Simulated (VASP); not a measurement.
Input:

```yaml
crystal:
  lattice:
    - [0.00000, 3.31515, 3.31515]
    - [3.28233, 0.03282, 3.28233]
    - [3.28233, 3.28233, 0.03282]
  atoms:
    - { symbol: Sn, position: [0.00000, 0.00000, 0.00000] }
    - { symbol: Sn, position: [0.25000, 0.25000, 0.25000] }
```

Computed with r2SCAN meta-GGA, VASP's PBE PAW potentials (set 64) (plane waves; VASP). Numerical set-up: 480 eV cut-off, 10×10×10 Γ-centred mesh, first-order Methfessel-Paxton smearing of 0.10 eV, potentials Sn_d.

Unless said otherwise, spin-orbit coupling is left out, though it shifts the bands of the heavy elements here.

Problem. What does the run give for the energy per atom (σ→0), largest force, band gap (on the k-mesh) with the smallest direct gap where there is one?

Solution. 
```json
{
 "band gap (on the k-mesh)": "none (metal, semimetal or under 0.01 eV)",
 "energy per atom (σ→0)": "-24.744 eV/atom",
 "largest_force": "0.163 eV/Å"
}
```

The absolute energy has meaning only against runs of the same code, potentials and settings.

The compound is Sn in the diamond structure, grey tin, stable below 13 °C. This cell was strained or had an atom moved on purpose.
